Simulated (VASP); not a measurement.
# BaFeO3 (P1) in VASP: density of states with PBE+U

Aim: the density of states of BaFeO3 with PBE+U.

Everything below comes from runs of VASP 6.6.1. Logs are shortened: lines on timing, memory, paths and dates and some standing lists are left out, and cuts for length are marked.

### Step 1. Starting point

The typed cell holds 5 atoms: a = 3.984 Å, b = 3.906 Å, c = 4.007 Å, α = 88.73°, β = 88.95°, γ = 89.89°.

The cell was built by a generator and needn't be a form met in nature.

### Step 2. Density of states, PBE+U

Contents of POSCAR:

```
BaFeO3
1.0
    3.9833360000      0.0034280000      0.0366360000
    0.0034280000      3.9059630000      0.0436810000
    0.0366360000      0.0436810000      4.0069890000
Fe O Ba
1 3 1
Direct
    0.4768260000      0.5118040000      0.5168470000
    0.5007820000      0.4943240000      0.9931660000
    0.0007620000      0.4944580000      0.4998000000
    0.5089480000      0.9938620000      0.5067170000
    0.0057740000      0.0033100000      0.0263430000
```

Contents of INCAR.step1:

```
PREC     = Accurate       # precision mode
ENCUT    = 520            # plane-wave cutoff, eV
EDIFF    = 1E-6           # SCF threshold, eV
ISMEAR   = -1             # smearing method
SIGMA    = 0.1            # smearing width, eV
LREAL    = F              # projectors in reciprocal space
LASPH    = T              # aspherical terms in the spheres
NELM     = 150            # most SCF steps
ALGO     = Normal         # electronic algorithm
ISIF     = 2              # what is computed and relaxed
LWAVE    = F              # write WAVECAR
LCHARG   = T              # write CHGCAR
LMAXMIX  = 4              # l up to which the mixer works
LDAU     = T              # DFT+U
LDAUTYPE = 2            
LDAUL    = 2 -1 -1        # shell
LDAUU    = 1.36 0 0       # U, eV
LDAUJ    = 0 0 0        
LDAUPRINT= 1            
GGA      = PE             # functional
NBANDS   = 26             # bands
```

Contents of KPOINTS.step1:

```
Automatic mesh
0
Gamma
  5 5 5
  0.5 0.5 0
```

Contents of INCAR.step2:

```
PREC     = Accurate       # precision mode
ENCUT    = 520            # plane-wave cutoff, eV
EDIFF    = 1E-6           # SCF threshold, eV
ISMEAR   = -5             # smearing method
SIGMA    = 0.1            # smearing width, eV
LREAL    = F              # projectors in reciprocal space
LASPH    = T              # aspherical terms in the spheres
NELM     = 150            # most SCF steps
ALGO     = Normal         # electronic algorithm
ISIF     = 2              # what is computed and relaxed
LWAVE    = F              # write WAVECAR
LCHARG   = F              # write CHGCAR
LMAXMIX  = 4              # l up to which the mixer works
LDAU     = T              # DFT+U
LDAUTYPE = 2            
LDAUL    = 2 -1 -1        # shell
LDAUU    = 1.36 0 0       # U, eV
LDAUJ    = 0 0 0        
LDAUPRINT= 1            
GGA      = PE             # functional
LORBIT   = 11             # projections on sites
NBANDS   = 26             # bands
NEDOS    = 2001           # points of the DOS
ICHARG   = 11             # starting density
```

Contents of KPOINTS.step2:

```
Automatic mesh
0
Gamma
  8 8 8
```

Potentials or basis: VASP PAW PBE potentials, release 64 (Fe, O, Ba_sv).

Started as:

```
cat potpaw_PBE.64/Fe/POTCAR potpaw_PBE.64/O/POTCAR potpaw_PBE.64/Ba_sv/POTCAR > POTCAR
cp INCAR.step1 INCAR
cp KPOINTS.step1 KPOINTS
mpirun -np 1 vasp_std > vasp.out
cp INCAR.step2 INCAR
cp KPOINTS.step2 KPOINTS
mpirun -np 1 vasp_std > vasp.out
```

OUTCAR:

```text
PREC = Accurate
   ENCUT = 520
   EDIFF = 1E-6
   ISMEAR = -5
   LREAL = F
   LASPH = T
   NELM = 150
   ISIF = 2
   GGA = PE
   LORBIT = 11
   ICHARG = 11

 ion  position               nearest neighbor table
   1  0.477  0.512  0.517-   4 1.89   3 1.90   2 1.91   4 2.03   3 2.09   2 2.10   5 3.32   5 3.37
                             5 3.38   5 3.41   5 3.42   5 3.50   5 3.54   5 3.56
   2  0.501  0.494  0.993-   1 1.91   1 2.10   5 2.75   5 2.78   5 2.80   5 2.84
   3  0.001  0.494  0.500-   1 1.90   1 2.09   5 2.72   5 2.73   5 2.82   5 2.93
   4  0.509  0.994  0.507-   1 1.89   1 2.03   5 2.74   5 2.80   5 2.86   5 2.90
   5  0.006  0.003  0.026-   3 2.72   3 2.73   4 2.74   2 2.75   2 2.78   2 2.80   4 2.80   3 2.82
                             2 2.84   4 2.86   4 2.90   3 2.93   1 3.32   1 3.37   1 3.38   1 3.41

  LATTYP: Found a triclinic cell.
 ALAT       =     3.9062087423
 B/A-ratio  =     1.4295883240
 C/A-ratio  =     1.7594386939
 COS(alpha) =     0.0007504488
 COS(beta)  =     0.5801757346
 COS(gamma) =     0.7008152552

  Lattice vectors:

 A1 = (  -0.0034280000,  -3.9059630000,  -0.0436810000)
 A2 = (  -3.9867640000,  -3.9093910000,  -0.0803170000)
 A3 = (   3.9432720000,  -3.9462160000,  -4.0140340000)

Analysis of symmetry for initial positions (statically):
=====================================================================
 Subroutine PRICEL returns:
 Original cell was already a primitive cell.

 Routine SETGRP: Setting up the symmetry group for a
 triclinic supercell.

 Subroutine GETGRP returns: Found  1 space group operations
 (whereof  1 operations were pure point group operations)
 out of a pool of  2 trial point group operations.

The static configuration has the point symmetry C_1 .

Analysis of symmetry for dynamics (positions and initial velocities):
=====================================================================
 Subroutine PRICEL returns:
 Original cell was already a primitive cell.

 Routine SETGRP: Setting up the symmetry group for a
 triclinic supercell.

 Subroutine GETGRP returns: Found  1 space group operations
 (whereof  1 operations were pure point group operations)
 out of a pool of  2 trial point group operations.

The dynamic configuration has the point symmetry C_1 .

 Subroutine INISYM returns: Found  1 space group operations
 (whereof  1 operations are pure point group operations),
 and found     1 'primitive' translations

----------------------------------------------------------------------------------------

                                     Primitive cell

  volume of cell :      62.3309

  direct lattice vectors                    reciprocal lattice vectors
     3.983336000  0.003428000  0.036636000     0.251067118 -0.000194697 -0.002293390
     0.003428000  3.905963000  0.043681000    -0.000194697  0.256050176 -0.002789475
     0.036636000  0.043681000  4.006989000    -0.002293390 -0.002789475  0.249615327

  length of vectors
     3.983505948  3.906208742  4.007394549     0.251077667  0.256065444  0.249641447

  position of ions in fractional coordinates (direct lattice)
     0.476826000  0.511804000  0.516847000
     0.500782000  0.494324000  0.993166000
     0.000762000  0.494458000  0.499800000
     0.508948000  0.993862000  0.506717000
     0.005774000  0.003310000  0.026343000

  ion indices of the primitive-cell ions
   primitive index   ion index
                 1           1
                 2           2
                 3           3
                 4           4
                 5           5

----------------------------------------------------------------------------------------

 KPOINTS: Automatic mesh

Automatic generation of k-mesh.
 Grid dimensions read from file:
 generate k-points for:    8    8    8

 Generating k-lattice:

[... 60 lines left out ...]
   LASPH  =      T    aspherical Exc in radial PAW
   ENCUT  =  520.0 eV  38.22 Ry    6.18 a.u.   7.41  7.26  7.45*2*pi/ulx,y,z
   NELM   =    150;   NELMIN=  2; NELMDL=  0     # of ELM steps
   EDIFF  = 0.1E-05   stopping-criterion for ELM
   LREAL  =      F    real-space projection
[... 7 lines left out ...]
   TEBEG  =    0.0;   TEEND  =   0.0 temperature during run
   PSTRESS=    0.0 pullay stress
   NELECT =      36.0000    total number of electrons
   NUPDOWN=      -1.0000    fix difference up-down
   EMIN   =  10.00;   EMAX   =-10.00  energy-range for DOS
   EFERMI =   0.00;   METHOD = LEGACY
   ISMEAR =    -5;   SIGMA  =   0.10  broadening in eV -4-tet -1-fermi 0-gaus
   EFERMI_NEDOS =   21; number of points for ismear=-14 and -15
   IALGO  =     38    algorithm
   IMIX   =      4    mixing-type and parameters
     AMIX     =   0.40;   BMIX     =  1.00
     AMIX_MAG =   1.60;   BMIX_MAG =  1.00
  volume/ion in A,a.u.               =      12.47        84.13
  Fermi-wavevector in a.u.,A,eV,Ry     =   1.363351  2.576361 25.289520  1.858727
  Thomas-Fermi vector in A             =   2.489762
   LORBIT       =     11    0 simple, 1 ext, 2 COOP (PROOUT), +10 PAW based schemes
 LDA+U is selected, type is set to LDAUTYPE =  2
   angular momentum for each species LDAUL =     2   -1   -1
   U (eV)           for each species LDAUU =   1.4  0.0  0.0
   J (eV)           for each species LDAUJ =   0.0  0.0  0.0
   GGA     = PE    functional components
   LHFCALC =     F    Hartree Fock is set to
   AEXX    =    0.0000 exact exchange contribution
   IVDW    =     0    specifies the selected vdW correction
   LEPSILON=     F    determine dielectric tensor
   LRPA    =     F    only Hartree local field effects (RPA)
 non-spin polarized calculation
 Fermi weights with tetrahedron method with Bloechl corrections
  energy-cutoff  :      520.00
  volume of cell :       62.33
 maximum number of plane-waves:      1701
 NGX is ok and might be reduce to    30

atom =   1  type =  1  l = 2

 onsite density matrix

spin component  1

  0.7458 -0.0036  0.0029  0.0027  0.0005
 -0.0036  0.7515  0.0018 -0.0067  0.0021
  0.0029  0.0018  0.4032 -0.0047  0.0030
  0.0027 -0.0067 -0.0047  0.7681 -0.0071
  0.0005  0.0021  0.0030 -0.0071  0.4115

spin component  2

  0.7458 -0.0036  0.0029  0.0027  0.0005
 -0.0036  0.7515  0.0018 -0.0067  0.0021
  0.0029  0.0018  0.4032 -0.0047  0.0030
  0.0027 -0.0067 -0.0047  0.7681 -0.0071
  0.0005  0.0021  0.0030 -0.0071  0.4115

 occupancies and eigenvectors

  o =  0.4022  v =  0.0075  0.0030 -0.9538 -0.0065  0.3003  0.0000  0.0000  0.0000  0.0000  0.0000      0.0000  0.0000  0.0000  0.0000  0.0000  0.0000  0.0000  0.0000  0.0000  0.0000
  o =  0.4022  v =  0.0000  0.0000  0.0000  0.0000  0.0000  0.0075  0.0030 -0.9538 -0.0065  0.3003      0.0000  0.0000  0.0000  0.0000  0.0000  0.0000  0.0000  0.0000  0.0000  0.0000
  o =  0.4123  v = -0.0043 -0.0072  0.3000  0.0229  0.9536  0.0000  0.0000  0.0000  0.0000  0.0000      0.0000  0.0000  0.0000  0.0000  0.0000  0.0000  0.0000  0.0000  0.0000  0.0000
  o =  0.4123  v =  0.0000  0.0000  0.0000  0.0000  0.0000 -0.0043 -0.0072  0.3000  0.0229  0.9536      0.0000  0.0000  0.0000  0.0000  0.0000  0.0000  0.0000  0.0000  0.0000  0.0000
  o =  0.7441  v =  0.0000  0.0000  0.0000  0.0000  0.0000  0.8899  0.4550  0.0094  0.0315  0.0037      0.0000  0.0000  0.0000  0.0000  0.0000  0.0000  0.0000  0.0000  0.0000  0.0000
  o =  0.7441  v =  0.8899  0.4550  0.0094  0.0315  0.0037  0.0000  0.0000  0.0000  0.0000  0.0000      0.0000  0.0000  0.0000  0.0000  0.0000  0.0000  0.0000  0.0000  0.0000  0.0000
  o =  0.7503  v = -0.4328  0.8207 -0.0045  0.3729 -0.0033  0.0000  0.0000  0.0000  0.0000  0.0000      0.0000  0.0000  0.0000  0.0000  0.0000  0.0000  0.0000  0.0000  0.0000  0.0000
  o =  0.7503  v =  0.0000  0.0000  0.0000  0.0000  0.0000 -0.4328  0.8207 -0.0045  0.3729 -0.0033      0.0000  0.0000  0.0000  0.0000  0.0000  0.0000  0.0000  0.0000  0.0000  0.0000
  o =  0.7712  v =  0.0000  0.0000  0.0000  0.0000  0.0000 -0.1440  0.3454  0.0126 -0.9270  0.0202      0.0000  0.0000  0.0000  0.0000  0.0000  0.0000  0.0000  0.0000  0.0000  0.0000
  o =  0.7712  v = -0.1440  0.3454  0.0126 -0.9270  0.0202  0.0000  0.0000  0.0000  0.0000  0.0000      0.0000  0.0000  0.0000  0.0000  0.0000  0.0000  0.0000  0.0000  0.0000  0.0000

 number of electron      35.9999999 magnetization

 Free energy of the ion-electron system (eV)
  ---------------------------------------------------
  ext. energy  EPLUGINS =         0.00000000
  ---------------------------------------------------
  free energy    TOTEN  =       -31.84224139 eV

  energy without entropy =      -31.84224139  energy(sigma->0) =      -31.84224139

 E-fermi :   3.0853     XC(G=0): -11.2977

 val. band max:        3.1160757327   @ k =   0.5000  -0.1250   0.1250
 cond. band min:       3.0609392330   @ k =  -0.0000  -0.3750   0.3750
 fundamental gap:     -0.0551364998
 Fermi energy:         3.0853235224

 k-point     1 :       0.0000    0.0000    0.0000
  band No.  band energies     occupation
      1     -22.0532      2.00000
      2     -14.7044      2.00000
      3     -13.7129      2.00000
      4     -13.6102      2.00000
      5      -7.2817      2.00000
      6      -7.2333      2.00000
[... 685 lines left out ...]
     25      11.8703      0.00000
     26      12.4569      0.00000

 [... further k-points ...]

------------------------ aborting loop because EDIFF is reached ----------------------------------------

  FORCE on cell =-STRESS in cart. coord.  units (eV):
  Direction    XX          YY          ZZ          XY          YZ          ZX
  --------------------------------------------------------------------------------------
  -------------------------------------------------------------------------------------
  Total       -1.7139100     -1.7587041     -1.6526869     -0.2821551     -0.7985819     -0.9202440
  in kB      -44.0549887    -45.2063932    -42.4812883     -7.2526206    -20.5270515    -23.6543002
  external PRESSURE =     -43.9142234 kB  Pullay stress =       0.0000000 kB

 VOLUME and BASIS-vectors are now :
 -----------------------------------------------------------------------------
  energy-cutoff  :      520.00
  volume of cell :       62.33
      direct lattice vectors                 reciprocal lattice vectors
     3.983336000  0.003428000  0.036636000     0.251067118 -0.000194697 -0.002293390
     0.003428000  3.905963000  0.043681000    -0.000194697  0.256050176 -0.002789475
     0.036636000  0.043681000  4.006989000    -0.002293390 -0.002789475  0.249615327

 POSITION                                       TOTAL-FORCE (eV/Angst)
 -----------------------------------------------------------------------------------
      1.92005      2.02330      2.11083        -0.028402      0.202919      0.650788
      2.03286      1.97591      4.01954        -0.031675     -0.005306     -0.177485
      0.02304      1.95317      2.02432         0.589467      0.006928      0.077855
      2.04928      3.90587      2.09247        -0.229411     -0.217630     -0.116202
      0.02398      0.01410      0.10591        -0.299979      0.013089     -0.434957
 -----------------------------------------------------------------------------------
    total drift:                                0.003959      0.011103     -0.006328

  FREE ENERGIE OF THE ION-ELECTRON SYSTEM (eV)
  ---------------------------------------------------
  free  energy   TOTEN  =       -31.8422413894 eV

  energy  without entropy=      -31.8422413894  energy(sigma->0) =      -31.84224139

 total charge

# of ion       s       p       d       tot
------------------------------------------
    1        0.373   0.558   6.130   7.061
    2        1.567   3.390   0.000   4.957
    3        1.568   3.390   0.000   4.957
    4        1.568   3.363   0.000   4.931
    5        2.009   5.637   0.340   7.986
--------------------------------------------------
tot          7.084  16.338   6.470  29.892
```

Wall time 2.6 min (1 thread of Intel Xeon 6975P-C (Granite Rapids), shared host); peak memory 0.48 GiB.

What came out:

| Property | Result |
| --- | --- |
| Valence electrons inside the program's atomic spheres | Fe 7.06; O 4.96, 4.93; Ba 7.99 |

States per cell in windows of 0.5 eV (zero at the Fermi level; states under -8 eV left out):
```tsv
from (eV)	total	Fe1_d	O4_p	O3_p	O2_p	Ba5_d	Fe1_p
-8.0	0.00	0.00	0.00	0.00	0.00	0.00	0.00
-7.5	0.00	0.00	0.00	0.00	0.00	0.00	0.00
-7.0	0.00	0.00	0.00	0.00	0.00	0.00	0.00
-6.5	0.01	0.00	0.00	0.00	0.00	0.00	0.00
-6.0	0.36	0.03	0.09	0.05	0.04	0.00	0.01
-5.5	1.03	0.16	0.20	0.16	0.13	0.01	0.03
-5.0	1.01	0.32	0.16	0.15	0.14	0.01	0.03
-4.5	2.62	0.73	0.39	0.38	0.39	0.03	0.12
-4.0	2.44	0.45	0.40	0.38	0.36	0.04	0.16
-3.5	2.72	0.89	0.35	0.33	0.33	0.05	0.03
-3.0	1.30	0.42	0.16	0.19	0.18	0.02	0.03
-2.5	0.65	0.19	0.10	0.10	0.10	0.01	0.01
-2.0	2.59	0.26	0.53	0.53	0.47	0.06	0.01
-1.5	2.41	0.17	0.45	0.49	0.60	0.04	0.01
-1.0	1.85	0.56	0.28	0.30	0.34	0.02	0.01
-0.5	3.03	1.80	0.23	0.30	0.29	0.03	0.01
0.0	2.20	1.34	0.22	0.19	0.17	0.02	0.00
0.5	0.92	0.64	0.05	0.05	0.06	0.00	0.02
1.0	0.56	0.37	0.04	0.04	0.04	0.00	0.01
1.5	0.66	0.41	0.05	0.05	0.06	0.00	0.02
2.0	0.60	0.36	0.05	0.06	0.06	0.00	0.02
2.5	0.65	0.38	0.07	0.07	0.07	0.00	0.02
3.0	0.45	0.26	0.06	0.05	0.05	0.00	0.01
3.5	0.00	0.00	0.00	0.00	0.00	0.00	0.00
4.0	0.00	0.00	0.00	0.00	0.00	0.00	0.00
4.5	0.00	0.00	0.00	0.00	0.00	0.00	0.00
5.0	0.10	0.00	0.00	0.00	0.00	0.05	0.00
5.5	0.19	0.00	0.00	0.00	0.00	0.10	0.00
6.0	0.36	0.00	0.01	0.01	0.01	0.19	0.00
6.5	0.65	0.00	0.02	0.02	0.02	0.34	0.00
7.0	1.27	0.01	0.03	0.04	0.04	0.65	0.01
7.5	1.68	0.01	0.05	0.05	0.05	0.86	0.01
```

Eigenvalues of the final occupation matrices:
| site | spin | trace | eigenvalues |
| --- | --- | --- | --- |
| site 1 d | 1 | 3.08 | 0.40 0.41 0.74 0.75 0.77 |
| site 1 d | 2 | 3.08 | 0.40 0.41 0.74 0.75 0.77 |

Caveat: the run has no spin polarisation; U without spin polarisation on a metal has little footing; tetrahedron occupations give inexact forces and stress in metals.
